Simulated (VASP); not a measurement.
# MgZn3O4 (Pm-3m) in VASP: further runs

Runs on MgZn3O4. Level: r2SCAN. Tasks: single point, relaxation of cell and atoms.

Everything below comes from runs of VASP 6.6.1. Logs are shortened: lines on timing, memory, paths and dates and some standing lists are left out, and cuts for length are marked.

## (1) The cell of the first run

The structure is cubic, space group Pm-3m (No. 221). Conventional cell: a = 4.255 Å, b = 4.255 Å, c = 4.255 Å, α = 90.00°, β = 90.00°, γ = 90.00°. Within 2.8 Å of Zn (site symmetry 4/mmm) lie 6 O at 2.13 Å. Mg (site symmetry m-3m) has 6 O at 2.13 Å within 2.8 Å. Within 2.8 Å of O (site symmetry 4/mmm) lie 4 Zn at 2.13 Å and 2 Mg at 2.13 Å. Within 2.8 Å of O (site symmetry m-3m) lie 6 Zn at 2.13 Å.

## (2) Single point, r2SCAN

Contents of POSCAR:

```
MgZn3O4
1.0
    4.2547056983      0.0000000000      0.0000000000
    0.0000000000      4.2547056983      0.0000000000
    0.0000000000      0.0000000000      4.2547056983
Zn Mg O
3 1 4
Direct
    0.0000000000      0.0000000000      0.5000000000
    0.0000000000      0.5000000000      0.0000000000
    0.5000000000      0.0000000000      0.0000000000
    0.5000000000      0.5000000000      0.5000000000
    0.5000000000      0.5000000000      0.0000000000
    0.5000000000      0.0000000000      0.5000000000
    0.0000000000      0.5000000000      0.5000000000
    0.0000000000      0.0000000000      0.0000000000
```

Contents of INCAR.step1:

```
PREC = Accurate
ENCUT = 520
ISMEAR = 0
SIGMA = 0.01
LREAL = F
LASPH = T
NELM = 60
NBANDS = 41
GGA = PE
ALGO = Normal
EDIFF = 1E-4
LWAVE = T
LCHARG = F
```

Contents of INCAR.step2:

```
PREC = Accurate
ENCUT = 520
EDIFF = 1E-6
ISMEAR = 0
SIGMA = 0.01
LREAL = F
LASPH = T
NELM = 60
ALGO = Normal
ISIF = 2
LWAVE = F
LCHARG = F
METAGGA = R2SCAN
LMIXTAU = T
NBANDS = 41
ISTART = 1
```

Contents of KPOINTS:

```
regular mesh
0
Gamma
  6 6 6
```

Potentials or basis: VASP PAW PBE potentials, release 64 (Zn, Mg, O).

The run is started by

```sh
cat potpaw_PBE.64/Zn/POTCAR potpaw_PBE.64/Mg/POTCAR potpaw_PBE.64/O/POTCAR > POTCAR
cp INCAR.step1 INCAR
mpirun -np 1 vasp_std > vasp.out
cp INCAR.step2 INCAR
mpirun -np 1 vasp_std > vasp.out
```

OUTCAR:

```text
PREC = Accurate
   ENCUT = 520
   EDIFF = 1E-6
   ISMEAR = 0
   LREAL = F
   LASPH = T
   NELM = 60
   ISIF = 2
   METAGGA = R2SCAN
   ISTART = 1

 ion  position               nearest neighbor table
   1  0.000  0.000  0.500-   6 2.13   7 2.13   8 2.13   8 2.13   7 2.13   6 2.13   2 3.01   3 3.01
                             2 3.01   2 3.01   4 3.01   3 3.01   2 3.01   3 3.01   4 3.01   4 3.01
   2  0.000  0.500  0.000-   5 2.13   7 2.13   8 2.13   7 2.13   8 2.13   5 2.13   1 3.01   4 3.01
                             1 3.01   1 3.01   3 3.01   3 3.01   1 3.01   3 3.01   4 3.01   4 3.01
   3  0.500  0.000  0.000-   5 2.13   6 2.13   8 2.13   6 2.13   5 2.13   8 2.13   1 3.01   4 3.01
                             1 3.01   2 3.01   4 3.01   2 3.01   4 3.01   1 3.01   2 3.01   4 3.01
   4  0.500  0.500  0.500-   5 2.13   6 2.13   7 2.13   5 2.13   6 2.13   7 2.13   2 3.01   3 3.01
                             1 3.01   1 3.01   3 3.01   2 3.01   3 3.01   1 3.01   2 3.01   3 3.01
   5  0.500  0.500  0.000-   2 2.13   3 2.13   4 2.13   4 2.13   3 2.13   2 2.13
   6  0.500  0.000  0.500-   1 2.13   3 2.13   4 2.13   3 2.13   4 2.13   1 2.13
   7  0.000  0.500  0.500-   1 2.13   2 2.13   4 2.13   2 2.13   1 2.13   4 2.13
   8  0.000  0.000  0.000-   1 2.13   2 2.13   3 2.13   1 2.13   2 2.13   3 2.13

  LATTYP: Found a simple cubic cell.
 ALAT       =     4.2547056983

  Lattice vectors:

 A1 = (   4.2547056983,   0.0000000000,   0.0000000000)
 A2 = (   0.0000000000,   4.2547056983,   0.0000000000)
 A3 = (   0.0000000000,   0.0000000000,   4.2547056983)

Analysis of symmetry for initial positions (statically):
=====================================================================
 Subroutine PRICEL returns:
 Original cell was already a primitive cell.

 Routine SETGRP: Setting up the symmetry group for a
 simple cubic supercell.

 Subroutine GETGRP returns: Found 48 space group operations
 (whereof 48 operations were pure point group operations)
 out of a pool of 48 trial point group operations.

The static configuration has the point symmetry O_h .

Analysis of symmetry for dynamics (positions and initial velocities):
=====================================================================
 Subroutine PRICEL returns:
 Original cell was already a primitive cell.

 Routine SETGRP: Setting up the symmetry group for a
 simple cubic supercell.

 Subroutine GETGRP returns: Found 48 space group operations
 (whereof 48 operations were pure point group operations)
 out of a pool of 48 trial point group operations.

The dynamic configuration has the point symmetry O_h .

 Subroutine INISYM returns: Found 48 space group operations
 (whereof 48 operations are pure point group operations),
 and found     1 'primitive' translations

----------------------------------------------------------------------------------------

                                     Primitive cell

  volume of cell :      77.0209

  direct lattice vectors                    reciprocal lattice vectors
     4.254705698  0.000000000  0.000000000     0.235033883  0.000000000  0.000000000
     0.000000000  4.254705698  0.000000000     0.000000000  0.235033883  0.000000000
     0.000000000  0.000000000  4.254705698     0.000000000  0.000000000  0.235033883

  length of vectors
     4.254705698  4.254705698  4.254705698     0.235033883  0.235033883  0.235033883

  position of ions in fractional coordinates (direct lattice)
     0.000000000  0.000000000  0.500000000
     0.000000000  0.500000000  0.000000000
     0.500000000  0.000000000  0.000000000
     0.500000000  0.500000000  0.500000000
     0.500000000  0.500000000  0.000000000
     0.500000000  0.000000000  0.500000000
     0.000000000  0.500000000  0.500000000
     0.000000000  0.000000000  0.000000000

  ion indices of the primitive-cell ions
   primitive index   ion index
                 1           1
                 2           2
                 3           3
                 4           4
                 5           5
                 6           6
                 7           7
                 8           8

----------------------------------------------------------------------------------------

 KPOINTS: regular mesh

Automatic generation of k-mesh.
 Grid dimensions read from file:
 generate k-points for:    6    6    6

 Generating k-lattice:

  Cartesian coordinates                     Fractional coordinates (reciprocal lattice)
     0.039172314  0.000000000  0.000000000     0.166666667  0.000000000  0.000000000
     0.000000000  0.039172314  0.000000000     0.000000000  0.166666667  0.000000000
     0.000000000  0.000000000  0.039172314     0.000000000  0.000000000  0.166666667

  Length of vectors
     0.039172314  0.039172314  0.039172314

  Shift w.r.t. Gamma in fractional coordinates (k-lattice)
     0.000000000  0.000000000  0.000000000

 Subroutine IBZKPT returns following result:
 ===========================================

 Found     20 irreducible k-points:

 Following reciprocal coordinates:
            Coordinates               Weight
  0.000000  0.000000  0.000000      1.000000
  0.166667  0.000000  0.000000      6.000000
  0.333333  0.000000  0.000000      6.000000
  0.500000  0.000000  0.000000      3.000000
  0.166667  0.166667  0.000000     12.000000
  0.333333  0.166667  0.000000     24.000000
[... 12 lines left out ...]
  0.500000  0.500000  0.333333      6.000000
  0.500000  0.500000  0.500000      1.000000
   k-points           NKPTS =     20   k-points in BZ     NKDIM =     20   number of bands    NBANDS=     41
   number of dos      NEDOS =    301   number of ions     NIONS =      8
   total plane-waves  NPLWV =  32768
   dimension x,y,z NGX =    32 NGY =   32 NGZ =   32
   dimension x,y,z NGXF=    64 NGYF=   64 NGZF=   64
   ions per type =               3   1   4
   NGX,Y,Z   is equivalent  to a cutoff of  12.50, 12.50, 12.50 a.u.
   NGXF,Y,Z  is equivalent  to a cutoff of  25.01, 25.01, 25.01 a.u.
 SYSTEM =  unknown system
   PREC   = accura    normal or accurate (medium, high low for compatibility)
   ISTART =      1    job   : 0-new  1-cont  2-samecut
   ICHARG =      0    charge: 1-file 2-atom 10-const
   ISPIN  =      1    spin polarized calculation?
   LNONCOLLINEAR =      F non collinear calculations
   LSORBIT =      F    spin-orbit coupling
   LASPH  =      T    aspherical Exc in radial PAW
   ENCUT  =  520.0 eV  38.22 Ry    6.18 a.u.   7.91  7.91  7.91*2*pi/ulx,y,z
   NELM   =     60;   NELMIN=  2; NELMDL=  0     # of ELM steps
   EDIFF  = 0.1E-05   stopping-criterion for ELM
   LREAL  =      F    real-space projection
   EDIFFG = 0.1E-04   stopping-criterion for IOM
   NSW    =      0    number of steps for IOM
   IBRION =     -1    ionic relax: 0-MD 1-quasi-New 2-CG
   NFREE  =      0    steps in history (QN), initial steepest desc. (CG)
   ISIF   =      2    stress and relaxation
   ISYM   =      2    0-nonsym 1-usesym 2-fastsym
   POTIM  = 0.5000    time-step for ionic-motion
   TEBEG  =    0.0;   TEEND  =   0.0 temperature during run
   PSTRESS=    0.0 pullay stress
   NELECT =      62.0000    total number of electrons
   NUPDOWN=      -1.0000    fix difference up-down
   EMIN   =  10.00;   EMAX   =-10.00  energy-range for DOS
   EFERMI =   0.00;   METHOD = LEGACY
   ISMEAR =     0;   SIGMA  =   0.01  broadening in eV -4-tet -1-fermi 0-gaus
   EFERMI_NEDOS =   21; number of points for ismear=-14 and -15
   IALGO  =     38    algorithm
   IMIX   =      4    mixing-type and parameters
     AMIX     =   0.40;   BMIX     =  1.00
     AMIX_MAG =   1.60;   BMIX_MAG =  1.00
  volume/ion in A,a.u.               =       9.63        64.97
  Fermi-wavevector in a.u.,A,eV,Ry     =   1.522892  2.877849 31.554646  2.319201
  Thomas-Fermi vector in A             =   2.631410
   LORBIT       =      0    0 simple, 1 ext, 2 COOP (PROOUT), +10 PAW based schemes
   METAGGA = R2SCAN    functional components
   LHFCALC =     F    Hartree Fock is set to
   AEXX    =    0.0000 exact exchange contribution
   IVDW    =     0    specifies the selected vdW correction
   LEPSILON=     F    determine dielectric tensor
   LRPA    =     F    only Hartree local field effects (RPA)
 non-spin polarized calculation
 Gauss-broadening in eV      SIGMA  =   0.01
  energy-cutoff  :      520.00
  volume of cell :       77.02
 maximum number of plane-waves:      2103
 NGX is ok and might be reduce to    32
   NGX = 15   NGY = 15   NGZ = 15

 number of electron      62.0000094 magnetization

 Free energy of the ion-electron system (eV)
  ---------------------------------------------------
  ext. energy  EPLUGINS =         0.00000000
  ---------------------------------------------------
  free energy    TOTEN  =       -70.03514099 eV

  energy without entropy =      -70.03514099  energy(sigma->0) =      -70.03514099

 E-fermi :   3.0327     XC(G=0): -12.7495

 val. band max:        2.8885214880   @ k =   0.5000   0.5000   0.5000
 cond. band min:       4.7429998479   @ k =   0.0000   0.0000   0.0000
 fundamental gap:      1.8544783599
 Fermi energy:         3.0326939285

 k-point     1 :       0.0000    0.0000    0.0000
  band No.  band energies     occupation
      1     -16.7397      2.00000
      2     -15.3547      2.00000
      3     -15.2460      2.00000
      4     -15.2460      2.00000
      5      -2.7812      2.00000
      6      -2.7812      2.00000
[... 33 lines left out ...]
     40      14.8116      0.00000
     41      14.8116      0.00000

 k-point     2 :       0.1667    0.0000    0.0000
  band No.  band energies     occupation
      1     -16.6408      2.00000
      2     -15.3957      2.00000
      3     -15.2773      2.00000
      4     -15.2218      2.00000
      5      -3.0829      2.00000
      6      -2.7965      2.00000
[... 33 lines left out ...]
     40      14.7824      0.00000
     41      14.7824      0.00000

 k-point     3 :       0.3333    0.0000    0.0000
  band No.  band energies     occupation
      1     -16.3712      2.00000
      2     -15.6292      2.00000
      3     -15.2625      2.00000
      4     -15.1730      2.00000
      5      -3.3934      2.00000
      6      -2.8027      2.00000
[... 33 lines left out ...]
     40      14.6940      0.00000
     41      14.8141      0.00000

 k-point     4 :       0.5000    0.0000    0.0000
  band No.  band energies     occupation
      1     -16.0632      2.00000
      2     -15.9276      2.00000
      3     -15.2476      2.00000
      4     -15.1484      2.00000
      5      -3.3652      2.00000
      6      -3.2269      2.00000
[... 649 lines left out ...]
     40      15.3556      0.00000
     41      15.8595      0.00000

 k-point    19 :       0.5000    0.5000    0.3333
  band No.  band energies     occupation
      1     -15.5582      2.00000
      2     -15.4208      2.00000
      3     -15.4208      2.00000
      4     -15.4068      2.00000
      5      -4.3303      2.00000
      6      -4.3303      2.00000
[... 33 lines left out ...]
     40      16.1896      0.00000
     41      16.2179      0.00000

 k-point    20 :       0.5000    0.5000    0.5000
  band No.  band energies     occupation
      1     -15.5295      2.00000
      2     -15.3914      2.00000
      3     -15.3914      2.00000
      4     -15.3914      2.00000
      5      -4.5112      2.00000
      6      -4.5112      2.00000
[... 33 lines left out ...]
     40      16.6410      0.00000
     41      16.6526      0.00000

------------------------ aborting loop because EDIFF is reached ----------------------------------------

  FORCE on cell =-STRESS in cart. coord.  units (eV):
  Direction    XX          YY          ZZ          XY          YZ          ZX
  --------------------------------------------------------------------------------------
  -------------------------------------------------------------------------------------
  Total        0.4044279      0.4044279      0.4044279      0.0000000     -0.0000000      0.0000000
  in kB        8.4128492      8.4128492      8.4128492      0.0000000     -0.0000000      0.0000000
  external PRESSURE =       8.4128492 kB  Pullay stress =       0.0000000 kB

 VOLUME and BASIS-vectors are now :
 -----------------------------------------------------------------------------
  energy-cutoff  :      520.00
  volume of cell :       77.02
      direct lattice vectors                 reciprocal lattice vectors
     4.254705698  0.000000000  0.000000000     0.235033883  0.000000000  0.000000000
     0.000000000  4.254705698  0.000000000     0.000000000  0.235033883  0.000000000
     0.000000000  0.000000000  4.254705698     0.000000000  0.000000000  0.235033883

 POSITION                                       TOTAL-FORCE (eV/Angst)
 -----------------------------------------------------------------------------------
      0.00000      0.00000      2.12735         0.000000      0.000000      0.000000
      0.00000      2.12735      0.00000         0.000000      0.000000      0.000000
      2.12735      0.00000      0.00000         0.000000      0.000000      0.000000
      2.12735      2.12735      2.12735         0.000000      0.000000      0.000000
      2.12735      2.12735      0.00000         0.000000      0.000000      0.000000
      2.12735      0.00000      2.12735         0.000000      0.000000      0.000000
      0.00000      2.12735      2.12735         0.000000      0.000000      0.000000
      0.00000      0.00000      0.00000         0.000000      0.000000      0.000000
 -----------------------------------------------------------------------------------
    total drift:                                0.000000      0.000000      0.000000

  FREE ENERGIE OF THE ION-ELECTRON SYSTEM (eV)
  ---------------------------------------------------
  free  energy   TOTEN  =       -70.0351409889 eV

  energy  without entropy=      -70.0351409889  energy(sigma->0) =      -70.03514099
```

It took 2.1 min on 1 thread of Intel Xeon Platinum 8375C at 2.90GHz (Ice Lake), shared host; peak memory 0.21 GiB.

What came out:

- Free energy: -70.0351 eV
- Pressure: 0.8 GPa
- Band gap on the k mesh: 1.85 eV (least direct gap 3.28 eV)

Levels at points of the mesh, in eV from the valence-band top:
| k point | band 29 | band 30 | band 31 | band 32 | band 33 | band 34 |
| --- | --- | --- | --- | --- | --- | --- |
| (0.00, 0.00, 0.00) | -1.43 | -1.43 | -1.43 | 1.85 | 4.98 | 4.98 |
| (0.50, 0.00, 0.00) | -2.12 | -1.82 | -1.82 | 5.60 | 6.01 | 7.71 |
| (0.50, 0.50, 0.00) | -0.16 | -0.16 | -0.13 | 7.53 | 7.73 | 7.73 |
| (0.50, 0.50, 0.50) | 0.00 | 0.00 | 0.00 | 6.12 | 6.51 | 6.51 |

Caveat: the PAW data sets were made with another functional, which shifts forces and pressure a little.

[end of part 1 of 2]
